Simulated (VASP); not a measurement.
# linear Pd chain, spacing 3.025 A: fixed spin moments

Aim: the energy of linear Pd chain, spacing 3.025 A as a function of its total moment.

Main program and level: VASP 6.6.1; PBE, spin-polarised from a ferromagnetic start; plane waves and PAW (Pd), in the first sound run; inputs show where later runs differ.

## (1) Starting point

The cell holds 1 atom: 1 Pd. Its edges and angles: a = 12.000 Å, b = 12.000 Å, c = 3.025 Å, α = 90.0°, β = 90.0°, γ = 90.0°. model lattice. Vacuum lies along a and b. The structure's axis is c.

Structure file:

```
Pd
1.0
    12.00000    0.00000    0.00000
     0.00000   12.00000    0.00000
     0.00000    0.00000    3.02500
Pd
1
Direct
  0.50000 0.50000 0.00000
```

## (2) Free moment

The unconstrained run gives the moment and the energy to count from.

The input, INCAR:

```
SYSTEM = Pd
PREC = Normal
ENCUT = 350
EDIFF = 1E-06
NELM = 150
ISMEAR = 0
SIGMA = 0.05
LREAL = .FALSE.
ALGO = Normal
GGA = PE
NBANDS = 11
ISPIN = 2
MAGMOM = 1
LASPH = .TRUE.
LMAXMIX = 4
LORBIT = 11
LWAVE = .FALSE.
LCHARG = .FALSE.
KPAR = 2
AMIX = 0.2
BMIX = 1E-04
AMIX_MAG = 0.8
BMIX_MAG = 1E-04
NEDOS = 1500
```

The input, POSCAR:

```
Pd
1.0
   12.0000000000      0.0000000000      0.0000000000
    0.0000000000     12.0000000000      0.0000000000
    0.0000000000      0.0000000000      3.0250000000
Pd
1
Direct
    0.5000000000      0.5000000000      0.0000000000
```

The input, KPOINTS:

```
Automatic mesh
0
Gamma
1 1 20
0 0 0
```

The projector-augmented-wave data sets are Pd (PBE family, release 64).

Command:

```sh
mpirun -np 2 vasp_std
```

Log:

```text
[banner, memory and clock lines left out]
running    2 mpi-ranks, on    1 nodes
 distrk:  each k-point on    1 cores,    2 groups
 distr:  one band on    1 cores,    1 groups

 POSCAR found type information on POSCAR Pd
 POSCAR found :  1 types and       1 ions
 LDA part: xc-table for (Slater+PW92), standard interpolation
 POSCAR, INCAR and KPOINTS ok, starting setup
 FFT: planning ... GRIDC
 FFT: planning ... GRID_SOFT
 FFT: planning ... GRID
 WAVECAR not read
 entering main loop
       N       E                     dE             d eps       ncg     rms          rms(c)
DAV:   1     0.634739103630E+02    0.63474E+02   -0.17568E+03   484   0.379E+02
DAV:   2     0.411115765317E+01   -0.59363E+02   -0.52618E+02   914   0.587E+01
DAV:   3    -0.234959613243E+01   -0.64608E+01   -0.60558E+01   565   0.387E+01
DAV:   4    -0.243478014287E+01   -0.85184E-01   -0.85097E-01   568   0.543E+00
DAV:   5    -0.243717449544E+01   -0.23944E-02   -0.23941E-02   597   0.921E-01    0.514E+00
DAV:   6    -0.223062960232E+01    0.20654E+00   -0.97771E-01   505   0.604E+00    0.181E+00
DAV:   7    -0.223136895776E+01   -0.73936E-03   -0.13293E-02   532   0.561E-01    0.159E+00
DAV:   8    -0.223196216444E+01   -0.59321E-03   -0.95614E-02   543   0.175E+00    0.934E-01
DAV:   9    -0.222418269330E+01    0.77795E-02   -0.19476E-02   502   0.727E-01    0.523E-01
DAV:  10    -0.222585775024E+01   -0.16751E-02   -0.55365E-03   490   0.423E-01    0.188E-01
DAV:  11    -0.222621630298E+01   -0.35855E-03   -0.98194E-04   508   0.185E-01    0.107E-01
DAV:  12    -0.222644289447E+01   -0.22659E-03   -0.20654E-04   487   0.920E-02    0.729E-02
DAV:  13    -0.222655225400E+01   -0.10936E-03   -0.33477E-05   496   0.417E-02    0.589E-02
DAV:  14    -0.222648414783E+01    0.68106E-04   -0.10038E-04   490   0.665E-02    0.276E-02
DAV:  15    -0.222654585249E+01   -0.61705E-04   -0.45266E-05   490   0.414E-02    0.753E-03
DAV:  16    -0.222657373224E+01   -0.27880E-04   -0.28016E-06   493   0.150E-02    0.253E-03
DAV:  17    -0.222657968166E+01   -0.59494E-05   -0.54217E-07   496   0.686E-03    0.141E-03
DAV:  18    -0.222657952345E+01    0.15821E-06   -0.15822E-07   447   0.335E-03
   1 F= -.22265795E+01 E0= -.22238452E+01  d E =-.546864E-02  mag=     0.7019
```

It took 13 s on 2 MPI ranks of Intel Xeon 6975P-C (Granite Rapids), shared host; peak memory 0.49 GiB; 25 s of CPU time.

The logs omit lines about the potential files and the build; timing stands in the text.

From OUTCAR (step 2):

```text
ion  position               nearest neighbor table
   1  0.500  0.500  0.000-

  LATTYP: Found a simple tetragonal cell.
 ALAT       =    12.0000000000
 C/A-ratio  =     0.2520833333

 Subroutine GETGRP returns: Found 16 space group operations
 (whereof 16 operations were pure point group operations)

The static configuration has the point symmetry D_4h.

 Found     11 irreducible k-points:

   k-points           NKPTS =     11   k-points in BZ     NKDIM =     11   number of bands    NBANDS=     11

   dimension x,y,z NGX =    56 NGY =   56 NGZ =   14
   dimension x,y,z NGXF=   112 NGYF=  112 NGZF=   28

   ENCUT  =  350.0 eV  25.72 Ry    5.07 a.u.  18.31 18.31  4.61*2*pi/ulx,y,z

   NELECT =      10.0000    total number of electrons

 k-points in reciprocal lattice and weights: Automatic mesh
   0.00000000  0.00000000  0.00000000       0.050
   0.00000000  0.00000000  0.05000000       0.100
   0.00000000  0.00000000  0.10000000       0.100
   0.00000000  0.00000000  0.15000000       0.100
   0.00000000  0.00000000  0.20000000       0.100
   0.00000000  0.00000000  0.25000000       0.100
   0.00000000  0.00000000  0.30000000       0.100
   0.00000000  0.00000000  0.35000000       0.100
   0.00000000  0.00000000  0.40000000       0.100
   0.00000000  0.00000000  0.45000000       0.100
   0.00000000  0.00000000  0.50000000       0.050

 average (electrostatic) potential at core
       1 -82.7691

 E-fermi :  -4.2682

 spin component 1
 k-point     1 :       0.0000    0.0000    0.0000
  band No.  band energies     occupation
    ...
      2      -5.0086      1.00000
      3      -5.0085      1.00000
      4      -4.6421      1.00000
      5      -4.5297      1.00000
      6      -4.5297      1.00000
      7      -1.0685      0.00000
      8      -1.0685      0.00000
      9       0.1806      0.00000
     10       0.8611      0.00000
     11       1.5258      0.00000

 k-point     2 :       0.0000    0.0000    0.0500
  band No.  band energies     occupation
    ...
      2      -5.0032      1.00000
      3      -5.0032      1.00000
      4      -4.6166      1.00000
      5      -4.5667      1.00000
      6      -4.5667      1.00000
      7      -1.0095      0.00000
      8      -1.0095      0.00000
      9       0.2208      0.00000
     10       0.9017      0.00000
     11       1.5687      0.00000

 k-point     3 :       0.0000    0.0000    0.1000
  band No.  band energies     occupation
    ...
      2      -4.9875      1.00000
      3      -4.9875      1.00000
      4      -4.6691      1.00000
      5      -4.6691      1.00000
      6      -4.5383      1.00000
      7      -0.8387      0.00000
      8      -0.8387      0.00000
      9       0.3416      0.00000
     10       1.0233      0.00000
     11       1.6882      0.00000

 k-point     4 :       0.0000    0.0000    0.1500
  band No.  band energies     occupation
    ...
      2      -4.9631      1.00000
      3      -4.9630      1.00000
      4      -4.8171      1.00000
      5      -4.8171      1.00000
      6      -4.4000      0.99990
      7      -0.5700      0.00000
      8      -0.5700      0.00000
      9       0.5432      0.00000
     10       1.2260      0.00000
     11       1.8876      0.00000

 k-point     5 :       0.0000    0.0000    0.2000
  band No.  band energies     occupation
      1      -5.8070      1.00000
      2      -4.9877      1.00000
      3      -4.9877      1.00000
      4      -4.9321      1.00000
      5      -4.9320      1.00000
      6      -4.1854      0.00961
      7      -0.2174      0.00000
      8      -0.2174      0.00000
      9       0.8258      0.00000
     10       1.5100      0.00000
    ...

 k-point     6 :       0.0000    0.0000    0.2500
  band No.  band energies     occupation
      1      -5.4911      1.00000
      2      -5.1609      1.00000
      3      -5.1609      1.00000
      4      -4.8975      1.00000
      5      -4.8975      1.00000
      6      -3.8658      0.00000
      7       0.2083      0.00000
      8       0.2083      0.00000
      9       1.1898      0.00000
     10       1.8754      0.00000
    ...

  Total       -0.1221629     -0.1221629     -2.9081155     -0.0000000      0.0000000     -0.0000000
  in kB       -0.4493265     -0.4493265    -10.6963193     -0.0000000      0.0000000     -0.0000000
  external PRESSURE =      -3.8649907 kB  Pullay stress =       0.0000000 kB

  energy-cutoff  :      350.00
  volume of cell :      435.60
      direct lattice vectors                 reciprocal lattice vectors
    12.000000000  0.000000000  0.000000000     0.083333333  0.000000000  0.000000000
     0.000000000 12.000000000  0.000000000     0.000000000  0.083333333  0.000000000
     0.000000000  0.000000000  3.025000000     0.000000000  0.000000000  0.330578512

 POSITION                                       TOTAL-FORCE (eV/Angst)
 -----------------------------------------------------------------------------------
      6.00000      6.00000      0.00000         0.000000      0.000000      0.000000
 -----------------------------------------------------------------------------------
    total drift:                                0.000000      0.000000      0.000000

  FREE ENERGIE OF THE ION-ELECTRON SYSTEM (eV)
  ---------------------------------------------------
  free  energy   TOTEN  =        -2.2265795234 eV

  energy  without entropy=       -2.2211108798  energy(sigma->0) =       -2.22384520

 total charge
# of ion       s       p       d       tot
------------------------------------------
    1        0.210   0.034   8.764   9.007

 magnetization (x)
# of ion       s       p       d       tot
------------------------------------------
    1        0.115  -0.001   0.406   0.521

[... 6 further parts left out ...]
```

This step gave:

```yaml
electronic_cycles: 18
electrons: 10
free_energy_toten: -2.227 eV
energy_at_zero_smearing: -2.224 eV
fermi_energy: -4.268 eV
moment_of_the_cell_from_the_last_line_of_the_log: 0.7019 μB
metallic: yes
dos_at_the_fermi_level: 4.284 states/eV/cell
```

Spin moment in the PAW sphere by atom:

| atom | spin moment in the PAW sphere (μB) |
| --- | --- |
| Pd1 | 0.521 |

The density of states has structure finer than the step of the table below, so its rows give means over 0.5 eV, whole bins alone (the curve runs from -2.81 to 7.94 eV). Peaks (eV: height): total up -0.72: 10.9, -0.56: 10.9, 4.48: 4.03, 6.13: 3.73; total down -1.08: 3.86, -0.39: 9.44, -0.23: 9.50, 0.01: 4.21; Pd s up -0.35: 0.536, 0.09: 0.392, 0.41: 0.391, 0.85: 0.373; Pd s down 0.09: 0.559, 0.29: 0.335, 0.73: 0.349, 1.18: 0.351; Pd p up 3.23: 0.318, 3.43: 0.278, 3.71: 0.420, 6.69: 0.342.

Means over bins of 0.040 eV. Density of states against energy, zero at the Fermi level; means over each step; 7 of 8 lines; values in states/eV/cell:

| energy (eV) | total up | total down | Pd s up | Pd s down | Pd p up | Pd p down | Pd d up |
| --- | --- | --- | --- | --- | --- | --- | --- |
| -2.5 | 0.125 | 0 | 0.0115 | 0 | 1.1e-4 | 0 | 0.0929 |
| -2.0 | 0.574 | 0.365 | 0.0412 | 0.0439 | 0.00498 | 0.00104 | 0.443 |
| -1.5 | 1.22 | 0.341 | 0.00537 | 0.0315 | 0.00637 | 0.00497 | 1.08 |
| -1.0 | 2.12 | 2.04 | 0.00189 | 0.0121 | 0.0117 | 0.0122 | 1.91 |
| -0.5 | 6.33 | 4.31 | 0.172 | 0.00104 | 0.00750 | 0.0117 | 5.53 |
| 0.0 | 0.612 | 3.56 | 0.169 | 0.185 | 0.00697 | 0.00725 | 0.183 |
| 0.5 | 0.203 | 0.463 | 0.0754 | 0.155 | 0.00924 | 0.00915 | 0.00436 |
| 1.0 | 0.200 | 0.297 | 0.0701 | 0.104 | 0.0156 | 0.0186 | 6.4e-5 |
| 1.5 | 0.201 | 0.123 | 0.0616 | 0.0378 | 0.0237 | 0.0143 | 0.00161 |
| 2.0 | 0.160 | 0.0831 | 0.0396 | 0.0254 | 0.0260 | 0.00984 | 0.00401 |
| 2.5 | 0.0413 | 0.201 | 0.0102 | 0.0489 | 0.00669 | 0.0338 | 0.00103 |
| 3.0 | 0.546 | 0.0515 | 0.0334 | 0.00793 | 0.0912 | 0.0122 | 0.00713 |
| 3.5 | 1.11 | 1.05 | 0 | 0.0231 | 0.164 | 0.151 | 0.0152 |
| 4.0 | 0.457 | 0.620 | 0 | 0 | 0.0576 | 0.0999 | 0.0136 |
| 4.5 | 1.02 | 0.794 | 0.0537 | 0.00649 | 0.0474 | 0.0585 | 0.0304 |
| 5.0 | 1.26 | 0.953 | 0.0428 | 0.0511 | 0.0667 | 0.0468 | 0.0321 |
| 5.5 | 1.12 | 1.52 | 0.0198 | 0.0601 | 0.0587 | 0.0599 | 0.0229 |
| 6.0 | 1.65 | 1.35 | 0.00665 | 0.00362 | 0.0600 | 0.0580 | 0.0251 |
| 6.5 | 1.19 | 1.42 | 0.0322 | 0.0360 | 0.0962 | 0.0998 | 0.0275 |
| 7.0 | 0.938 | 0.866 | 0.00740 | 0.00245 | 0.0451 | 0.0656 | 0.00598 |
| 7.5 | 0.506 | 0.792 | 0.0273 | 0.0112 | 0.0426 | 0.0482 | 0.0196 |

## (3) Fixed spin moment, fixed moment 0

This step: PBE, zero-moment start; plane waves and PAW (Pd) (VASP 6.6.1).

NUPDOWN fixes the difference of up and down electrons.

INCAR: that of step 2 with these lines changed.

```diff
@@ -12,3 +12,3 @@
 ISPIN = 2
-MAGMOM = 1
+MAGMOM = 0
 LASPH = .TRUE.
@@ -23,2 +23,2 @@
 BMIX_MAG = 1E-04
-NEDOS = 1500
+NUPDOWN = 0
```

POSCAR is that of step 2.

KPOINTS is that of step 2.

Command:

```sh
mpirun -np 2 vasp_std
```

Log:

```text
[... set-up lines as in an earlier step ...]
 entering main loop
       N       E                     dE             d eps       ncg     rms          rms(c)
DAV:   1     0.633965090669E+02    0.63397E+02   -0.18799E+03   484   0.403E+02
DAV:   2     0.428260971525E+01   -0.59114E+02   -0.52840E+02   914   0.582E+01
DAV:   3    -0.247801671649E+01   -0.67606E+01   -0.61787E+01   571   0.386E+01
DAV:   4    -0.256954515006E+01   -0.91528E-01   -0.91516E-01   567   0.556E+00
DAV:   5    -0.257194918658E+01   -0.24040E-02   -0.24038E-02   606   0.904E-01    0.358E+00
DAV:   6    -0.221752086809E+01    0.35443E+00   -0.11358E+00   496   0.637E+00    0.176E+00
DAV:   7    -0.220467028398E+01    0.12851E-01   -0.95564E-03   511   0.485E-01    0.138E+00
DAV:   8    -0.219773315543E+01    0.69371E-02   -0.30572E-02   490   0.105E+00    0.722E-01
DAV:   9    -0.220177450441E+01   -0.40413E-02   -0.11179E-01   514   0.124E+00    0.104E+00
DAV:  10    -0.219239514567E+01    0.93794E-02   -0.10706E-02   502   0.686E-01    0.151E-01
DAV:  11    -0.219273535360E+01   -0.34021E-03   -0.93682E-04   508   0.172E-01    0.677E-02
DAV:  12    -0.219276189534E+01   -0.26542E-04   -0.29913E-05   514   0.448E-02    0.344E-02
DAV:  13    -0.219277965024E+01   -0.17755E-04   -0.62885E-06   544   0.152E-02    0.396E-02
DAV:  14    -0.219267522946E+01    0.10442E-03   -0.38350E-05   505   0.548E-02    0.139E-02
DAV:  15    -0.219274217377E+01   -0.66944E-04   -0.12394E-05   496   0.363E-02    0.396E-03
DAV:  16    -0.219275476753E+01   -0.12594E-04   -0.83872E-07   496   0.946E-03    0.184E-03
DAV:  17    -0.219275533442E+01   -0.56689E-06   -0.10849E-07   504   0.216E-03
   1 F= -.21927553E+01 E0= -.21857485E+01  d E =-.140137E-01  mag=    -0.0000
```

Elapsed: 17 s, on 2 MPI ranks; peak memory 0.48 GiB.

Parts of OUTCAR (step 3):

```text
The static configuration has the point symmetry D_4h.

 Found     11 irreducible k-points:

   NELECT =      10.0000    total number of electrons

 E-fermi :  -4.3263

 spin component 1
 k-point     1 :       0.0000    0.0000    0.0000
  band No.  band energies     occupation
      1      -6.2888      1.00000
      2      -4.8074      1.00000
      3      -4.8074      1.00000
      4      -4.3935      0.97147
      5      -4.3139      0.36388
      6      -4.3139      0.36388
      7      -0.9298      0.00000
      8      -0.9298      0.00000
      9       0.2548      0.00000
    ...

 k-point     2 :       0.0000    0.0000    0.0500
  band No.  band energies     occupation
    ...
      2      -4.8020      1.00000
      3      -4.8020      1.00000
      4      -4.3697      0.89053
      5      -4.3515      0.76310
      6      -4.3515      0.76310
      7      -0.8705      0.00000
      8      -0.8705      0.00000
      9       0.2950      0.00000
     10       0.9791      0.00000
     11       1.6372      0.00000

 k-point     3 :       0.0000    0.0000    0.1000
  band No.  band energies     occupation
      1      -6.0770      1.00000
      2      -4.7862      1.00000
      3      -4.7862      1.00000
      4      -4.4557      0.99988
      5      -4.4557      0.99988
      6      -4.2967      0.20232
      7      -0.6991      0.00000
      8      -0.6991      0.00000
      9       0.4157      0.00000
     10       1.1007      0.00000
    ...

 k-point     4 :       0.0000    0.0000    0.1500
  band No.  band energies     occupation
      1      -5.8263      1.00000
      2      -4.7616      1.00000
      3      -4.7615      1.00000
      4      -4.6060      1.00000
      5      -4.6060      1.00000
      6      -4.1690      0.00000
      7      -0.4296      0.00000
      8      -0.4296      0.00000
      9       0.6171      0.00000
     10       1.3035      0.00000
    ...

  Total       -0.1228227     -0.1228227     -2.8613396      0.0000000      0.0000000     -0.0000000
  in kB       -0.4517534     -0.4517534    -10.5242732      0.0000000      0.0000000     -0.0000000
  external PRESSURE =      -3.8092600 kB  Pullay stress =       0.0000000 kB

  FREE ENERGIE OF THE ION-ELECTRON SYSTEM (eV)
  ---------------------------------------------------
  free  energy   TOTEN  =        -2.1927553344 eV

  energy  without entropy=       -2.1787416571  energy(sigma->0) =       -2.18574850

 total charge
# of ion       s       p       d       tot
------------------------------------------
    1        0.195   0.033   8.788   9.017

 magnetization (x)
# of ion       s       p       d       tot
------------------------------------------
    1        0.000   0.000  -0.000  -0.000

[... 9 parts as in an earlier step ...]

[... 9 further parts left out ...]
```

Numbers from this step:

```yaml
electronic_cycles: 17
free_energy_toten: -2.193 eV
energy_at_zero_smearing: -2.186 eV
```

The spin moment in the PAW sphere vanishes on all atoms.

Energy at zero smearing: -2.18575 eV.

(Continued in part 2 of 2.)

[Lines on the potential files, build, host, timing and source positions are cut from VASP's logs without a mark.]

[Logs are printed without paths, hosts, clocks, repeated set-up lines and the standing remarks that a program may print on its own settings, such as how far it seeks lower states.]

[Hosts, paths, dates, database ids (printed as entryN), source tags and the programs' standing remarks are cut or masked in the printed files.]

[Runs that stopped without an error message from VASP are left out.]

[In band tables of VASP the shares of atoms and orbitals are scaled to a sum of 1 inside the atoms' spheres.]
